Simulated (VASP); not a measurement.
Method: rev-vdW-DF2, VASP's PBE PAW potentials (set 64) (plane waves; VASP).

The input files of a VASP run:

KPOINTS:
```
Automatic mesh
0
Gamma
6 6 6
0 0 0
```

File POSCAR:
```
Na2S
1
    0.0000000000     3.2613232805     3.2613232805
    3.2613232805     0.0000000000     3.2613232805
    3.2613232805     3.2613232805     0.0000000000
Na S
2 1
Direct
  0.2500000000   0.2500000000   0.2500000000
  0.7500000000   0.7500000000   0.7500000000
  0.0000000000   0.0000000000   0.0000000000
```

**INCAR**
```
AGGAC  =  0.0
ALGO  =  Normal
EDIFF  =  1E-7
ENCUT  =  520
GGA  =  MK
ISIF  =  2
ISMEAR  =  0
LASPH  =  .True.
LCHARG  =  .False.
LREAL  =  .False.
LUSE_VDW  =  .True.
LWAVE  =  .False.
NELM  =  100
PARAM1  =  0.1234568
PARAM2  =  0.7114
PREC  =  Accurate
SIGMA  =  0.05
SYSTEM  =  Na2S
ZAB_VDW  =  -1.8867
```

POTCAR, in this order: Na_pv S (PBE.64 set). Program: vasp_std.

Output of the run:

OSZICAR:
```
       N       E                     dE             d eps       ncg     rms          rms(c)
DAV:   1     0.148662986288E+03    0.14866E+03   -0.10575E+04   448   0.149E+03
DAV:   2     0.435326605726E+01   -0.14431E+03   -0.14104E+03   508   0.360E+02
DAV:   3    -0.561776890567E+01   -0.99710E+01   -0.99374E+01   544   0.958E+01
DAV:   4    -0.578095027427E+01   -0.16318E+00   -0.16307E+00   562   0.137E+01
DAV:   5    -0.578466658621E+01   -0.37163E-02   -0.37162E-02   580   0.193E+00    0.357E+00
DAV:   6    -0.497002808591E+01    0.81464E+00   -0.18677E+00   536   0.717E+00    0.287E+00
DAV:   7    -0.491633885308E+01    0.53689E-01   -0.21914E-01   500   0.240E+00    0.192E+00
DAV:   8    -0.491899952632E+01   -0.26607E-02   -0.15692E-02   496   0.127E+00    0.569E-01
DAV:   9    -0.491901912610E+01   -0.19600E-04   -0.21007E-04   592   0.123E-01    0.598E-01
DAV:  10    -0.492012789565E+01   -0.11088E-02   -0.52861E-04   448   0.185E-01    0.868E-01
DAV:  11    -0.492047679526E+01   -0.34890E-03   -0.67041E-04   448   0.189E-01    0.101E+00
DAV:  12    -0.492051380869E+01   -0.37013E-04   -0.15600E-05   508   0.287E-02    0.103E+00
DAV:  13    -0.492055280885E+01   -0.39000E-04   -0.19879E-06   484   0.161E-02    0.106E+00
DAV:  14    -0.492064530448E+01   -0.92496E-04   -0.11255E-05   508   0.217E-02    0.110E+00
DAV:  15    -0.492052718911E+01    0.11812E-03   -0.24069E-05   512   0.356E-02    0.102E+00
DAV:  16    -0.492004613015E+01    0.48106E-03   -0.74102E-04   542   0.199E-01    0.576E-01
DAV:  17    -0.491986032046E+01    0.18581E-03   -0.46290E-04   558   0.158E-01    0.242E-01
DAV:  18    -0.491982623998E+01    0.34080E-04   -0.10810E-04   558   0.769E-02    0.870E-02
DAV:  19    -0.491982253001E+01    0.37100E-05   -0.18416E-05   520   0.319E-02    0.225E-02
DAV:  20    -0.491982257801E+01   -0.48000E-07   -0.19918E-06   528   0.103E-02    0.161E-03
DAV:  21    -0.491982265177E+01   -0.73763E-07   -0.35873E-08   334   0.157E-03
   1 F= -.49198227E+01 E0= -.49198227E+01  d E =-.127355E-17
```

### OUTCAR
```
------------------------ aborting loop because EDIFF is reached ----------------------------------------
  FORCE on cell =-STRESS in cart. coord.  units (eV):
  Direction    XX          YY          ZZ          XY          YZ          ZX
  --------------------------------------------------------------------------------------
  Total       -0.0023943     -0.0023943     -0.0023943      0.0000000      0.0000000      0.0000000
  in kB       -0.0552943     -0.0552943     -0.0552943      0.0000000      0.0000000      0.0000000
  external PRESSURE =      -0.0552943 kB  Pullay stress =       0.0000000 kB
  volume of cell :       69.38
      direct lattice vectors                 reciprocal lattice vectors
     0.000000000  3.261323281  3.261323281    -0.153312002  0.153312002  0.153312002
     3.261323281  0.000000000  3.261323281     0.153312002 -0.153312002  0.153312002
     3.261323281  3.261323281  0.000000000     0.153312002  0.153312002 -0.153312002
 POSITION                                       TOTAL-FORCE (eV/Angst)
 -----------------------------------------------------------------------------------
      1.63066      1.63066      1.63066        -0.000000     -0.000000     -0.000000
      4.89198      4.89198      4.89198         0.000000      0.000000      0.000000
      0.00000      0.00000      0.00000        -0.000000     -0.000000     -0.000000
 -----------------------------------------------------------------------------------
    total drift:                                0.000000      0.000000      0.000000
  FREE ENERGIE OF THE ION-ELECTRON SYSTEM (eV)
  ---------------------------------------------------
  free  energy   TOTEN  =        -4.9198226518 eV

  energy  without entropy=       -4.9198226518  energy(sigma->0) =       -4.91982265
```
(Selected blocks of OUTCAR.)

### OUTCAR
```
 val. band max:        0.1528057202   @ k =   0.0000   0.0000   0.0000

 cond. band min:       2.5838630477   @ k =   0.0000   0.0000   0.0000


 Fermi energy:         0.4416010786

 k-point     1 :       0.0000    0.0000    0.0000
  band No.  band energies     occupation
      1     -22.1663      2.00000
      2     -22.1663      2.00000
      3     -22.1663      2.00000
      4     -22.1114      2.00000
      5     -22.1114      2.00000
      6     -22.1114      2.00000
      7      -9.9893      2.00000
      8       0.1528      2.00000
      9       0.1528      2.00000
     10       0.1528      2.00000
     11       2.5839      0.00000
     12       7.8915      0.00000
     13       7.8915      0.00000
     14       7.8915      0.00000

 k-point     2 :       0.1667    0.0000    0.0000
  band No.  band energies     occupation
      1     -22.1639      2.00000
      2     -22.1629      2.00000
      3     -22.1629      2.00000
      4     -22.1169      2.00000
      5     -22.1153      2.00000
      6     -22.1153      2.00000
      7      -9.9282      2.00000
      8      -0.4453      2.00000
      9       0.1183      2.00000
     10       0.1183      2.00000
     11       3.3591      0.00000
     12       7.5095      0.00000
     13       7.9820      0.00000
     14       7.9820      0.00000

 k-point     3 :       0.3333    0.0000    0.0000
  band No.  band energies     occupation
      1     -22.1570      2.00000
      2     -22.1533      2.00000
      3     -22.1533      2.00000
      4     -22.1302      2.00000
      5     -22.1258      2.00000
      6     -22.1258      2.00000
      7      -9.8017      2.00000
      8      -1.2191      2.00000
      9       0.0525      2.00000
     10       0.0525      2.00000
     11       4.4615      0.00000
     12       6.8780      0.00000
     13       7.5129      0.00000
     14       7.5129      0.00000

 k-point     4 :       0.5000    0.0000    0.0000
  band No.  band energies     occupation
...
```

The compound is Na2S in the antifluorite structure. It was relaxed first.
